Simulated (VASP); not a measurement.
A convergence study with VASP on Hf (hcp): a few settings are varied, all else stays as given below, so the limit is that of these other settings. The cell's lengths are 1 % over those of the tabulated start and one atom is moved, so it is off equilibrium.

```
CELL_PARAMETERS angstrom
      1.61095    -2.79025     0.00000
      1.61095     2.79025     0.00000
      0.00000     0.00000     5.10050
ATOMIC_POSITIONS crystal
  Hf 0.33333 0.66667 0.25000
  Hf 0.68548 0.35214 0.75000
```

The numbers are results of PBE GGA, VASP's PBE PAW potentials (set 64) (plane waves; VASP 6.6.1), not measurements. The last row used: 550 eV cut-off, 11×11×6 Γ-centred mesh, first-order Methfessel-Paxton smearing of 0.10 eV, potentials Hf_pv.

```
setting                      E (eV/atom)  pressure (GPa)  largest force (eV/Å)  electronic steps
---------------------------  -----------  --------------  --------------------  ----------------
ALGO = Normal, EDIFF = 1E-2      -9.9187           -2.19                 0.131                 9
ALGO = Normal, EDIFF = 1E-3      -9.9187           -2.18                 0.131                 9
ALGO = Normal, EDIFF = 1E-4      -9.9187           -2.01                 0.131                10
ALGO = Normal, EDIFF = 1E-5      -9.9187           -2.00                 0.131                11
ALGO = Normal, EDIFF = 1E-6      -9.9187           -2.03                 0.131                12
ALGO = Normal, EDIFF = 1E-7      -9.9187           -2.03                 0.131                13
ALGO = Normal, EDIFF = 1E-8      -9.9187           -2.03                 0.131                15
ALGO = Normal, EDIFF = 1E-9      -9.9187           -2.03                 0.131                18
ALGO = Fast, EDIFF = 1E-2        -9.9186           -1.52                 0.131                 9
ALGO = Fast, EDIFF = 1E-3        -9.9188           -1.48                 0.131                10
ALGO = Fast, EDIFF = 1E-4        -9.9187           -1.63                 0.131                11
ALGO = Fast, EDIFF = 1E-5        -9.9188           -2.44                 0.131                13
ALGO = Fast, EDIFF = 1E-6        -9.9187           -2.04                 0.131                16
ALGO = Fast, EDIFF = 1E-7        -9.9187           -2.02                 0.131                18
ALGO = Fast, EDIFF = 1E-8        -9.9187           -2.03                 0.131                20
ALGO = Fast, EDIFF = 1E-9        -9.9187           -2.03                 0.131                23
ALGO = All, EDIFF = 1E-2         -9.9181           -1.91                 0.131                10
ALGO = All, EDIFF = 1E-3         -9.9186           -1.94                 0.130                11
ALGO = All, EDIFF = 1E-4         -9.9187           -2.04                 0.131                13
ALGO = All, EDIFF = 1E-5         -9.9187           -2.03                 0.131                15
ALGO = All, EDIFF = 1E-6         -9.9187           -2.02                 0.131                18
ALGO = All, EDIFF = 1E-7         -9.9187           -2.03                 0.131                25
ALGO = All, EDIFF = 1E-8         -9.9187           -2.03                 0.131                28
ALGO = All, EDIFF = 1E-9         -9.9187           -2.03                 0.131                34
```

Left out are rungs that failed or repeat a setting and relaxations that didn't move; long series are thinned to 24 rows.

The compound is Hf in the hcp structure. The cell was not relaxed at this level, it is distorted from the ideal structure.
